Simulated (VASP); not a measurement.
Level of theory: PBE GGA, VASP's PBE PAW potentials (set 64) (plane waves; VASP).

A VASP calculation is set up with these files.

### KPOINTS
```
Automatic mesh
0
Gamma
7 7 4
0 0 0
```

**POSCAR**
```
ZrSe2
1
    1.8850000000    -3.2649160000     0.0000000000
    1.8850000000     3.2649160000     0.0000000000
    0.0000000000     0.0000000000     6.1400000000
Zr Se
1 2
Direct
  0.0000000000   0.0000000000   0.0000000000
  0.3333330000   0.6666670000   0.2550000000
  0.6666670000   0.3333330000   0.7450000000
```

**INCAR**
```
SYSTEM = ZrSe2
PREC = Accurate
ENCUT = 400
EDIFF = 1E-6
NELM = 100
ALGO = Normal
LREAL = .FALSE.
LASPH = .TRUE.
ISMEAR = 0
SIGMA = 0.05
GGA = PE
LMAXMIX = 4
LWAVE = .FALSE.
LCHARG = .FALSE.
ISIF = 2
ISYM = 1
```

POTCAR, in this order: Zr_sv Se (PBE.64 set). Program: vasp_std.

Output

File OSZICAR:
```
       N       E                     dE             d eps       ncg     rms          rms(c)
DAV:   1     0.148285298184E+03    0.14829E+03   -0.10322E+04   896   0.112E+03
DAV:   2    -0.133288894065E+02   -0.16161E+03   -0.16040E+03  1200   0.278E+02
DAV:   3    -0.210088817666E+02   -0.76800E+01   -0.76706E+01  1584   0.567E+01
DAV:   4    -0.211208918040E+02   -0.11201E+00   -0.11200E+00  1200   0.649E+00
DAV:   5    -0.211227837489E+02   -0.18919E-02   -0.18919E-02  1408   0.678E-01    0.139E+01
DAV:   6    -0.196057944425E+02    0.15170E+01   -0.73047E+00  1072   0.143E+01    0.570E+00
DAV:   7    -0.195482666308E+02    0.57528E-01   -0.48603E-01  1176   0.415E+00    0.263E+00
DAV:   8    -0.195481247059E+02    0.14192E-03   -0.89521E-02  1288   0.188E+00    0.533E-01
DAV:   9    -0.195493589039E+02   -0.12342E-02   -0.89890E-03  1152   0.734E-01    0.217E-01
DAV:  10    -0.195496170883E+02   -0.25818E-03   -0.89473E-04  1456   0.246E-01    0.748E-02
DAV:  11    -0.195496040113E+02    0.13077E-04   -0.37116E-05  1112   0.447E-02    0.242E-02
DAV:  12    -0.195496171370E+02   -0.13126E-04   -0.30092E-05  1088   0.366E-02    0.760E-03
DAV:  13    -0.195496182647E+02   -0.11277E-05   -0.12892E-06  1096   0.717E-03    0.263E-03
DAV:  14    -0.195496184086E+02   -0.14383E-06   -0.61940E-07   728   0.514E-03
   1 F= -.19549618E+02 E0= -.19549618E+02  d E =-.356442E-07
```

### OUTCAR
```
------------------------ aborting loop because EDIFF is reached ----------------------------------------
  FORCE on cell =-STRESS in cart. coord.  units (eV):
  Direction    XX          YY          ZZ          XY          YZ          ZX
  --------------------------------------------------------------------------------------
  Total        1.0678037      1.0678039      1.4902963      0.0000000      0.0000000      0.0000000
  in kB       22.6370732     22.6370763     31.5937717      0.0000000      0.0000000      0.0000000
  external PRESSURE =      25.6226404 kB  Pullay stress =       0.0000000 kB
  volume of cell :       75.58
      direct lattice vectors                 reciprocal lattice vectors
     1.885000000 -3.264916000  0.000000000     0.265251989 -0.153143297  0.000000000
     1.885000000  3.264916000  0.000000000     0.265251989  0.153143297  0.000000000
     0.000000000  0.000000000  6.140000000     0.000000000  0.000000000  0.162866450
  FREE ENERGIE OF THE ION-ELECTRON SYSTEM (eV)
  ---------------------------------------------------
  free  energy   TOTEN  =       -19.5496184086 eV

  energy  without entropy=      -19.5496183729  energy(sigma->0) =      -19.54961839
```
(Selected blocks of OUTCAR.)

The compound is ZrSe2 in the 1T layered structure. The cell was not relaxed at this level. The run is one of a series of settings (ISYM = 1 against the base run), some of them coarse on purpose.
